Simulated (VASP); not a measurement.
Method: PBE GGA, VASP's PBE PAW potentials (set 64) (plane waves; VASP).

VASP input:

### KPOINTS
```
Automatic mesh
0
Gamma
1 1 1
0 0 0
```

INCAR:
```
SYSTEM = Al35N35
PREC = Normal
ENCUT = 400
EDIFF = 1E-5
NELM = 100
ALGO = Fast
LREAL = Auto
LASPH = .TRUE.
ISMEAR = 0
SIGMA = 0.05
GGA = PE
LWAVE = .FALSE.
LCHARG = .FALSE.
NELMIN = 4
ISYM = 0
NELECT = 278.0
ISPIN = 2
NUPDOWN = 2
MAGMOM = 70*0.0286
LORBIT = 10
IBRION = 2
ISIF = 2
NSW = 60
EDIFFG = -0.03
```

File POSCAR:
```
Al35N35
1
    4.6932676572    -8.1289780182     0.0000000000
    4.6932676572     8.1289780182     0.0000000000
    0.0000000000     0.0000000000    10.0192026154
Al N
35 35
Direct
  0.2222220000   0.1111110000   0.2500000000
  0.1111110000   0.2222220000   0.0000000000
  0.2222220000   0.1111110000   0.7500000000
  0.1133600000   0.2265870000   0.5003830000
  0.2238100000   0.4399910000   0.2494160000
  0.1111110000   0.5555560000   0.0000000000
  0.2228900000   0.4401280000   0.7468710000
  0.1048100000   0.5546670000   0.5049030000
  0.2222220000   0.7777780000   0.2500000000
  0.1111110000   0.8888890000   0.0000000000
  0.2222220000   0.7777780000   0.7500000000
  0.1111110000   0.8888890000   0.5000000000
  0.5555560000   0.1111110000   0.2500000000
  0.4444440000   0.2222220000   0.0000000000
  0.5555560000   0.1111110000   0.7500000000
  0.4441350000   0.2187580000   0.5049380000
  0.5574250000   0.4490560000   0.2540410000
  0.4444440000   0.5555560000   0.0000000000
  0.5564410000   0.4405760000   0.7526900000
  0.5615140000   0.7786630000   0.2530780000
  0.4444440000   0.8888890000   0.0000000000
  0.5544260000   0.7795120000   0.7527160000
  0.4499880000   0.8937580000   0.5022510000
  0.8888890000   0.1111110000   0.2500000000
  0.7777780000   0.2222220000   0.0000000000
  0.8888890000   0.1111110000   0.7500000000
  0.7777780000   0.2222220000   0.5000000000
  0.8888890000   0.4444440000   0.2500000000
  0.7777780000   0.5555560000   0.0000000000
  0.8888890000   0.4444440000   0.7500000000
  0.7776750000   0.5610050000   0.5030250000
  0.8888890000   0.7777780000   0.2500000000
  0.7777780000   0.8888890000   0.0000000000
  0.8888890000   0.7777780000   0.7500000000
  0.7702820000   0.8858100000   0.4982250000
  0.2222220000   0.1111110000   0.4410000000
  0.1111110000   0.2222220000   0.1910000000
  0.2222220000   0.1111110000   0.9410000000
  0.1111110000   0.2222220000   0.6910000000
  0.1111110000   0.5555560000   0.1910000000
  0.2222220000   0.4444440000   0.9410000000
  0.1111110000   0.5555560000   0.6910000000
  0.2222220000   0.7777780000   0.4410000000
  0.1111110000   0.8888890000   0.1910000000
  0.2222220000   0.7777780000   0.9410000000
  0.1111110000   0.8888890000   0.6910000000
  0.5555560000   0.1111110000   0.4410000000
  0.4444440000   0.2222220000   0.1910000000
  0.5555560000   0.1111110000   0.9410000000
  0.4444440000   0.2222220000   0.6910000000
  0.5549060000   0.4475980000   0.4435610000
  0.4455620000   0.5558670000   0.1875580000
  0.5555560000   0.4444440000   0.9410000000
  0.4407310000   0.5569100000   0.6942120000
  0.5537430000   0.7800950000   0.4366460000
  0.4444440000   0.8888890000   0.1910000000
  0.5555560000   0.7777780000   0.9410000000
  0.4444440000   0.8888890000   0.6910000000
  0.8888890000   0.1111110000   0.4410000000
  0.7777780000   0.2222220000   0.1910000000
  0.8888890000   0.1111110000   0.9410000000
  0.7777780000   0.2222220000   0.6910000000
  0.8888890000   0.4444440000   0.4410000000
  0.7777780000   0.5555560000   0.1910000000
  0.8888890000   0.4444440000   0.9410000000
  0.7777780000   0.5555560000   0.6910000000
  0.8888890000   0.7777780000   0.4410000000
  0.7777780000   0.8888890000   0.1910000000
  0.8888890000   0.7777780000   0.9410000000
  0.7777780000   0.8888890000   0.6910000000
```

POTCAR, in this order: Al N (PBE.64 set). Program: vasp_gam.

The cell is charged, with a uniform compensating background. The supercell is sampled at Γ alone, which is coarse: total energies, pressure and levels can be off, energies of defects by several tenths of an eV. NUPDOWN holds the cell moment at 2 μB, so this run alone doesn't show whether another spin state lies lower.

Q: What does the run give for the energy per atom (σ→0)?

A: 
| Item | Value |
|---|---|
| energy per atom (σ→0) | -7.497 eV/atom |

File OSZICAR:
```
...
RMM:   4    -0.524764198882E+03    0.29071E-07   -0.17991E-07   155   0.148E-03
  23 F= -.52476420E+03 E0= -.52476420E+03  d E =-.688602E-03  mag=     2.0000
       N       E                     dE             d eps       ncg     rms          rms(c)
DAV:   1    -0.524764357788E+03   -0.15888E-03   -0.15979E-01   736   0.100E+00    0.741E-02
RMM:   2    -0.524764527790E+03   -0.17000E-03   -0.24335E-03   704   0.111E-01    0.387E-02
RMM:   3    -0.524764560004E+03   -0.32214E-04   -0.32298E-04   707   0.428E-02    0.254E-02
RMM:   4    -0.524764553576E+03    0.64285E-05   -0.85945E-05   659   0.206E-02
  24 F= -.52476455E+03 E0= -.52476455E+03  d E =-.354694E-03  mag=     2.0000
```

The cell is a supercell with a defect, built from AlN (wurtzite): vac_Al-vac_N, charge +2.
